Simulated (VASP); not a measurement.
# VASP 6.6.1 run: BP

INCAR

```
ISMEAR = 2
LASPH = .TRUE.
NELM = 63
GGA = PE
ISIF = 2
IBRION = -1
PREC = Accurate
LCHARG = .FALSE.
LWAVE = .FALSE.
NBANDS = 16
SIGMA = 0.8
EDIFF = 1E-7
NSW = 0
ENCUT = 520
LREAL = .FALSE.
```

KPOINTS

```
KPOINTS created by Atomic Simulation Environment
0
Gamma
12 12 6
0 0 0
```

POSCAR

```
B  P
 1.0000000000000000
     3.1908130447863896    0.0000000000000000    0.0000000000000000
    -1.5954065223931948    2.7633251555117870    0.0000000000000000
     0.0000000000000000    0.0000000000000000    5.4012790348999999
 B   P
   2   2
Cartesian
 -0.0000000000000001  1.8422167703411909  0.0049070977549463
  1.5954065223931944  0.9211083851705955  2.7055466152049461
 -0.0000000000000001  1.8422167703411909  2.0205725403325530
  1.5954065223931944  0.9211083851705955  4.7212120577825525
```

The recommended PBE PAW datasets give the neutral cell 16 valence electrons.

Command

```
mpirun -np 1 vasp_std
```

OSZICAR

```
N       E                     dE             d eps       ncg     rms          rms(c)
DAV:   1     0.319855077921E+02    0.31986E+02   -0.68839E+03  2432   0.881E+02
DAV:   2    -0.248620889165E+02   -0.56848E+02   -0.52080E+02  3400   0.156E+02
DAV:   3    -0.271201758998E+02   -0.22581E+01   -0.22468E+01  3288   0.288E+01
DAV:   4    -0.271364984105E+02   -0.16323E-01   -0.16319E-01  3040   0.292E+00
DAV:   5    -0.271367004570E+02   -0.20205E-03   -0.20204E-03  3344   0.316E-01    0.992E+00
DAV:   6    -0.259790927989E+02    0.11576E+01   -0.11828E+00  3376   0.678E+00    0.551E+00
DAV:   7    -0.258098117841E+02    0.16928E+00   -0.39575E-01  3432   0.358E+00    0.157E+00
DAV:   8    -0.257956797518E+02    0.14132E-01   -0.38953E-02  3000   0.124E+00    0.291E-01
DAV:   9    -0.257963153709E+02   -0.63562E-03   -0.25636E-03  3224   0.326E-01    0.104E-01
DAV:  10    -0.257966058361E+02   -0.29047E-03   -0.34910E-04  2848   0.113E-01    0.386E-02
DAV:  11    -0.257966442875E+02   -0.38451E-04   -0.36673E-05  3256   0.383E-02    0.306E-02
DAV:  12    -0.257966463987E+02   -0.21112E-05   -0.38040E-06  2960   0.115E-02    0.336E-03
DAV:  13    -0.257966475783E+02   -0.11796E-05   -0.20665E-06  2992   0.886E-03    0.546E-03
DAV:  14    -0.257966475715E+02    0.67616E-08   -0.78247E-08  2512   0.215E-03
   1 F= -.25796648E+02 E0= -.25796097E+02  d E =-.220191E-02
```

From OUTCAR

```
k-points           NKPTS =     76   k-points in BZ     NKDIM =     76   number of bands    NBANDS=     16

   NELECT =      16.0000    total number of electrons

   dimension x,y,z NGX =    24 NGY =   24 NGZ =   40
   dimension x,y,z NGXF=    48 NGYF=   48 NGZF=   80

  energy-cutoff  :      520.00
  volume of cell :       47.62
      direct lattice vectors                 reciprocal lattice vectors
     3.190813045  0.000000000  0.000000000     0.313399747  0.180941428  0.000000000
    -1.595406522  2.763325156  0.000000000     0.000000000  0.361882856  0.000000000
     0.000000000  0.000000000  5.401279035     0.000000000  0.000000000  0.185141333

 k-points in reciprocal lattice and weights: KPOINTS created by Atomic Simulation Env
   0.00000000  0.00000000  0.00000000       0.001
   0.08333333  0.00000000  0.00000000       0.007
   0.16666667  0.00000000  0.00000000       0.007
   0.25000000  0.00000000  0.00000000       0.007
   0.33333333  0.00000000  0.00000000       0.007
   0.41666667  0.00000000  0.00000000       0.007
   0.50000000  0.00000000  0.00000000       0.003
   0.08333333  0.08333333  0.00000000       0.007
   ...

 E-fermi :   7.5458

 k-point     1 :       0.0000    0.0000    0.0000
  band No.  band energies     occupation
      1      -8.0990      2.00000
      2      -5.1056      2.00000
      3      -1.7074      2.00000
      4       5.5729      1.99541
      5       5.5729      1.99541
      6       6.9883      2.04029
      7       7.5240      1.05778
      8       7.5240      1.05778
      9      10.3140      0.00005
     10      10.3833      0.00003
     11      10.3833      0.00003
     12      10.9153      0.00000
     13      13.2204      0.00000
     14      13.2204      0.00000
     15      14.9870      0.00000
     16      16.9310      0.00000

 k-point     2 :       0.0833    0.0000    0.0000
  band No.  band energies     occupation
      1      -7.9865      2.00000
      2      -5.0002      2.00000
      3      -1.6108      2.00000
      4       4.8320      1.99992
      5       5.3244      1.99844
      6       6.8352      2.09955
      7       6.9179      2.07785
      8       7.3046      1.59497
      9      10.2597      0.00008
     10      10.4779      0.00002
     11      10.7203      0.00000
     12      11.5559      0.00000
     13      13.2058      0.00000
     14      13.6374      0.00000
     15      15.4111      0.00000
     16      16.0297      0.00000

 k-point     3 :       0.1667    0.0000    0.0000
  band No.  band energies     occupation
      1      -7.6515      2.00000
      2      -4.6898      2.00000
      3      -1.3323      2.00000
      4       3.2980      2.00000
      5       4.7758      1.99995
      6       5.5304      1.99609
      7       6.4090      2.03433
      8       6.8036      2.10257
      9       9.9147      0.00071
     10      10.8143      0.00000
     11      11.4342      0.00000
     12      12.6890      0.00000
     13      13.0817      0.00000
     14      14.6985      0.00000
     15      14.9226      0.00000
     16      16.5260      0.00000

 ...

  Total        0.2059073      0.2059073     -2.3363538      0.0000000     -0.0000000      0.0000000
  in kB        6.9271138      6.9271138    -78.5993981      0.0000000     -0.0000000      0.0000000
  external PRESSURE =     -21.5817235 kB  Pullay stress =       0.0000000 kB

 POSITION                                       TOTAL-FORCE (eV/Angst)
 -----------------------------------------------------------------------------------
      0.00000      1.84222      0.00491        -0.000000      0.000000      0.025561
      1.59541      0.92111      2.70555         0.000000      0.000000      0.025561
      0.00000      1.84222      2.02057        -0.000000      0.000000     -0.025561
      1.59541      0.92111      4.72121         0.000000      0.000000     -0.025561
 -----------------------------------------------------------------------------------
    total drift:                                0.000000      0.000000     -0.000181

  FREE ENERGIE OF THE ION-ELECTRON SYSTEM (eV)
  ---------------------------------------------------
  free  energy   TOTEN  =       -25.7966475715 eV

  energy  without entropy=      -25.7944456579  energy(sigma->0) =      -25.79609709
```

It converged. Results: gap between bands v and c on the k mesh 1.06 eV; least direct gap on the k mesh 2.79 eV; pressure -2.2 GPa; largest force 0.03 eV/Å. Band v is the last that the valence electrons fill when counted band by band, and c is the next.

One setting is odd (smearing far too wide), but here it hardly changes the result.

On sound settings PBE gives a gap of 1.06 eV on its mesh and a pressure of -2.2 GPa for the intended cell. This run's energy (σ→0) differs from it by 0 meV an atom.

The run took about 38 s on one core of a shared host (Intel Xeon Platinum 8488C) and held 0.18 GiB at most.
